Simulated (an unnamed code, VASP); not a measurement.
# ReRh2 (Rh-Re-Rh stack, (111) layers): VASP beside the unnamed code, part 2 of 2

Wanted: the spread between two codes on one cell, functional and k mesh. Of the first pair: The structure shown is the start of the unnamed-code relaxation below; VASP solves that cell, so the two are compared at the walk's first step.

VASP 6.6.1 and the unnamed code.

So far: The structure; the unnamed code: relaxation, PBE; VASP: single point, PBE, start cell, pair 1.

### Step 3. VASP: single point, PBE, start cell, pair 1 (continued)

Level of this step: VASP Kohn-Sham DFT of a periodic cell, PBE, VASP PAW PBE potentials, recommended; plane waves and PAW (Rh_pv, Re) (VASP).

Numbers of over 12 decimals in the logs are rounded to 6 here.

OUTCAR, selected parts (step 3):

```text
 ion  position               nearest neighbor table
   1  0.000  0.000  0.172-   3 2.64   3 2.64   3 2.64
   2  0.667  0.333  0.301-   3 2.64   3 2.64   3 2.64
   3  0.333  0.667  0.236-   1 2.64   1 2.64   1 2.64   2 2.64   2 2.64   2 2.64

----------------------------------------------------------------------------------------

  volume of cell :     210.5650

  direct lattice vectors                    reciprocal lattice vectors
     2.723437454 -0.000002859  0.000000000     0.367183247  0.211992832  0.000000000
    -1.361716251  2.358567450  0.000000000     0.000000445  0.423986435  0.000000000
     0.000000000  0.000000000 32.780894479     0.000000000  0.000000000  0.030505574

 Following reciprocal coordinates:
            Coordinates               Weight
  0.000000  0.000000  0.000000      1.000000
  0.083333  0.000000  0.000000      6.000000
  0.166667  0.000000  0.000000      6.000000
  0.250000  0.000000  0.000000      6.000000
  0.333333  0.000000  0.000000      6.000000
  0.416667  0.000000  0.000000      6.000000
  0.500000  0.000000  0.000000      3.000000
  0.083333  0.083333  0.000000      6.000000
  0.166667  0.083333  0.000000     12.000000
  0.250000  0.083333  0.000000     12.000000
  0.333333  0.083333  0.000000     12.000000
  0.416667  0.083333  0.000000     12.000000
  0.166667  0.166667  0.000000      6.000000
  0.250000  0.166667  0.000000     12.000000
  0.333333  0.166667  0.000000     12.000000
  0.416667  0.166667  0.000000      6.000000
  0.250000  0.250000  0.000000      6.000000
  0.333333  0.250000  0.000000     12.000000
  0.333333  0.333333  0.000000      2.000000
   k-points           NKPTS =     19   k-points in BZ     NKDIM =     19   number of bands    NBANDS=     26
   number of dos      NEDOS =    301   number of ions     NIONS =      3
   total plane-waves  NPLWV = 100000
[...]
2     -47.9762      2.00000
      3     -47.7987      2.00000
      4     -47.7937      2.00000
      5     -47.6438      2.00000
      6     -47.6431      2.00000
      7      -7.7932      2.00000
      8      -7.2108      2.00000
      9      -6.7730      2.00000
     10      -6.0726      2.00000
     11      -5.3032      2.00000
     12      -4.1981      2.00000
     13      -4.0808      2.00000
     14      -3.5734      2.00000
     15      -2.8163      2.00000
     16      -2.0770      2.00000
     17      -1.5515      2.00000
     18      -0.8196      0.00000
     19      -0.1925      0.00000
     20       0.0199      0.00000
     21       0.4263      0.00000
     22       1.8187      0.00000
     23       3.3754      0.00000
     24       4.3764      0.00000
     25       6.1138      0.00000
     26       6.2834      0.00000

 k-point    13 :       0.1667    0.1667    0.0000
  band No.  band energies     occupation
      1     -47.8227      2.00000
      2     -47.8195      2.00000
      3     -47.7926      2.00000
      4     -47.7905      2.00000
      5     -47.6043      2.00000
      6     -47.6040      2.00000
      7      -7.7245      2.00000
      8      -6.2268      2.00000
      9      -5.9173      2.00000
     10      -5.8729      2.00000
     11      -4.7886      2.00000
     12      -4.7407      2.00000
     13      -4.5706      2.00000
     14      -4.3722      2.00000
     15      -3.2866      2.00000
     16      -3.2749      2.00000
     17      -2.6492      2.00000
     18      -2.5034      2.00000
     19      -1.7614      2.00000
     20      -1.4961      1.99985
     21      -0.1751      0.00000
     22      -0.1031      0.00000
     23       0.6243      0.00000
     24       2.0667      0.00000
     25       4.3808      0.00000
     26       5.1269      0.00000

 k-point    14 :       0.2500    0.1667    0.0000
  band No.  band energies     occupation
      1     -47.8770      2.00000
      2     -47.8737      2.00000
      3     -47.8073      2.00000
      4     -47.8059      2.00000
      5     -47.6523      2.00000
      6     -47.6519      2.00000
      7      -7.1316      2.00000
      8      -6.5971      2.00000
      9      -6.2530      2.00000
     10      -5.5343      2.00000
     11      -5.0816      2.00000
     12      -4.9072      2.00000
     13      -4.1529      2.00000
     14      -3.8091      2.00000
     15      -3.6415      2.00000
     16      -3.3213      2.00000
     17      -2.6047      2.00000
     18      -1.9638      2.00000
     19      -0.9374      0.00004
     20      -0.7618      0.00000
     21      -0.0431      0.00000
     22       0.8759      0.00000
     23       2.0794      0.00000
     24       3.2843      0.00000
     25       5.5920      0.00000
     26       6.4012      0.00000

 k-point    15 :       0.3333    0.1667    0.0000
  band No.  band energies     occupation
      1     -47.9361      2.00000
      2     -47.9326      2.00000
      3     -47.7977      2.00000
      4     -47.7947      2.00000
      5     -47.6890      2.00000
      6     -47.6887      2.00000
      7      -7.1568      2.00000
      8      -6.8213      2.00000
      9      -6.4336      2.00000
     10      -5.6383      2.00000
     11      -5.2268      2.00000
     12      -4.6614      2.00000
     13      -3.9710      2.00000
     14      -3.8361      2.00000
     15      -3.1518      2.00000
     16      -2.8622      2.00000
     17      -2.6180      2.00000
     18      -0.9629      0.00017
     19      -0.7900      0.00000
     20      -0.4591      0.00000
     21       0.3464      0.00000
     22       2.4005      0.00000
     23       3.3736      0.00000
     24       4.9128      0.00000
     25       6.6779      0.00000
     26       7.2672      0.00000

------------------------ aborting loop because EDIFF is reached ----------------------------------------

 vacuum level on the upper side and lower side of the slab       (xc-potential included)        -0.141        -0.139

  FORCE on cell =-STRESS in cart. coord.  units (eV):
  Direction    XX          YY          ZZ          XY          YZ          ZX
  --------------------------------------------------------------------------------------
  augment   222.74926   222.74928   221.35098     0.00001     0.00000    -0.00000
  -------------------------------------------------------------------------------------
  Total       -0.2739214     -0.2739214      0.6531832     -0.0000000      0.0000000     -0.0000000
  in kB       -2.0842525     -2.0842525      4.9700336     -0.0000000      0.0000000     -0.0000000
  external PRESSURE =       0.2671762 kB  Pullay stress =       0.0000000 kB

 VOLUME and BASIS-vectors are now :
 -----------------------------------------------------------------------------
  energy-cutoff  :      520.00
  volume of cell :      210.57
      direct lattice vectors                 reciprocal lattice vectors
     2.723437454 -0.000002859  0.000000000     0.367183247  0.211992832  0.000000000
    -1.361716251  2.358567450  0.000000000     0.000000445  0.423986435  0.000000000
     0.000000000  0.000000000 32.780894479     0.000000000  0.000000000  0.030505574

 POSITION                                       TOTAL-FORCE (eV/Angst)
 -----------------------------------------------------------------------------------
      0.00000      0.00000      5.62584         0.000000      0.000000     -0.160998
      1.36172      0.78619      9.86461        -0.000000     -0.000000      0.160998
      0.00000      1.57238      7.74522         0.000000      0.000000     -0.000000
 -----------------------------------------------------------------------------------
    total drift:                               -0.000000     -0.000000      0.000343

  FREE ENERGIE OF THE ION-ELECTRON SYSTEM (eV)
  ---------------------------------------------------
  free  energy   TOTEN  =       -25.9658925101 eV

  energy  without entropy=      -25.9539042985  energy(sigma->0) =      -25.95989840

 vacuum level on the upper side and lower side of the slab         3.059         3.059

[... 4 further parts left out ...]
```

The run ends at a pressure of 0.03 GPa, with forces up to 0.16 eV/Å.

### Step 4. Comparison

Known differences besides the potentials themselves: the unnamed code cuts the interaction across the vacuum, VASP repeats the sheet with a dipole correction (LDIPOL); the data sets hold 49 valence electrons in the unnamed code (on its PAW soft_1 files) and 37 in VASP; the cutoff is 420 eV in the unnamed code and 520 eV in VASP. Total energies have different zeros and are not compared.

Forces (eV/Å; atoms numbered as in POSCAR):

| atom | unnamed code x, y, z | VASP x, y, z |
| --- | --- | --- |
| Rh1 | 0.000, 0.000, -0.129 | 0.000, 0.000, -0.161 |
| Rh2 | 0.000, 0.000, 0.129 | 0.000, 0.000, 0.161 |
| Re3 | 0.000, 0.000, 0.000 | 0.000, 0.000, 0.000 |

The forces differ by 15 meV/Å r.m.s., which is 20.0 % of the r.m.s. force of 0.076 eV/Å (both taken over all components). Where the cell holds vacuum, a pressure given here is an average over it and none of the material.

### Step 5. The unnamed code: relaxation, PBE

This run makes the geometry at which the two programs are then compared.

The structure compared here is the end of the unnamed-code relaxation.

This is the run of step 2 again, met here at its other cell.

### Step 6. VASP: single point, PBE, relaxed cell, pair 2

The same cell, functional, mesh and smearing now go to VASP, with its own data sets.

Input file INCAR:

```
SYSTEM = ReRh2
ALGO = Normal
DIPOL = 0.5 0.5 0.236
EDIFF = 1E-6
ENCUT = 520
GGA = PE
IDIPOL = 3
ISIF = 2
ISMEAR = 0
LASPH = .True.
LCHARG = .False.
LDIPOL = .True.
LREAL = .False.
LWAVE = .False.
NBANDS = 26
NELM = 60
PREC = Accurate
SIGMA = 0.1
```

Input file POSCAR:

```
ReRh2
1.0
    2.7172736603     -0.0000028526      0.0000000000
   -1.3586343597      2.3532294451      0.0000000000
    0.0000000000      0.0000000000     32.7808944788
Rh Re
2 1
Direct
    0.0000000000      0.0000000000      0.1712611826
    0.6666666667      0.3333333333      0.3012838851
    0.3333333333      0.6666666667      0.2362725338
```

Input file KPOINTS:

```
k-points
0
Gamma
  12 12 1
  0 0 0
```

The projector-augmented-wave data sets are Rh_pv and Re (PBE family, release 64).

The run is started by

```bash
$ mpirun -np 1 vasp_std > vasp.out
```

The log of the run:

```text
[... set-up lines as in an earlier step ...]
 entering main loop
N       E                     dE             d eps       ncg     rms          rms(c)
DAV:   1     0.237082927171E+03    0.23708E+03   -0.20586E+04  1652   0.119E+03
DAV:   2    -0.191585983090E+02   -0.25624E+03   -0.24641E+03  1552   0.371E+02
DAV:   3    -0.274808900238E+02   -0.83223E+01   -0.78536E+01  1568   0.693E+01
DAV:   4    -0.276825679255E+02   -0.20168E+00   -0.20031E+00  1468   0.752E+00
[...]
DAV:  22    -0.259685868225E+02   -0.13843E-05   -0.65067E-08   768   0.473E-03    0.570E-04
DAV:  23    -0.259685890616E+02   -0.22391E-05   -0.94452E-08   716   0.290E-03    0.693E-04
DAV:  24    -0.259685897394E+02   -0.67775E-06   -0.35056E-08   790   0.301E-03
   1 F= -.25968590E+02 E0= -.25962666E+02  d E =-.118477E-01
```

OUTCAR, selected parts (step 6):

```text
 POSITION                                       TOTAL-FORCE (eV/Angst)
 -----------------------------------------------------------------------------------
      0.00000      0.00000      5.61409         0.000000      0.000000     -0.028639
      1.35864      0.78441      9.87636        -0.000000     -0.000000      0.028639
      0.00000      1.56882      7.74522         0.000000      0.000000      0.000000
 -----------------------------------------------------------------------------------
    total drift:                               -0.000000     -0.000000      0.000264

  FREE ENERGIE OF THE ION-ELECTRON SYSTEM (eV)
  ---------------------------------------------------
  free  energy   TOTEN  =       -25.9685897394 eV

  energy  without entropy=      -25.9567420178  energy(sigma->0) =      -25.96266588
```

The run ends at a pressure of 0.02 GPa, with forces up to 0.029 eV/Å.

### Step 7. Differences

What differs besides the data sets and the points named for the pairs above, as far as they apply: the data sets hold 49 valence electrons in the unnamed code (on its PAW soft_1 files) and 37 in VASP. Total energies have different zeros and are not compared.

The largest component of a force difference here is 31 meV/Å. Where the cell holds vacuum, a pressure given here is an average over it and none of the material.

### Step 8. Results

```yaml
r_m_s_force_difference_single_point_pbe_start_cell_pair_1: 15 meV/Å
r_m_s_force_difference_single_point_pbe_relaxed_cell_pair_2: 15 meV/Å
```

The r.m.s. force difference is 15 meV/Å (single point, PBE, start cell, pair 1), beyond the 12 meV/Å picked in this series as the mark of a large difference. The data sets hold unlike numbers of valence electrons (49 in the unnamed code and 37 in VASP), so part of the differences may come from the potentials. What causes the difference of the single point, PBE, start cell, pair 1 pair stays open here. What causes the difference of the single point, PBE, relaxed cell, pair 2 pair stays open here. Such differences can come from data sets, numerical settings and the points named under the comparisons, not from the functional's error against experiment.

[Lines on the potential files, build, host, timing and source positions are cut from VASP's logs without a mark.]

[Logs are printed without paths, hosts, clocks, repeated set-up lines and the standing remarks that a program may print on its own settings, such as how far it seeks lower states.]

[Hosts, paths, dates, database ids (printed as entryN), source tags and the programs' standing remarks are cut or masked in the printed files.]

[VASP runs that did not converge can be left out without a line of their own.]
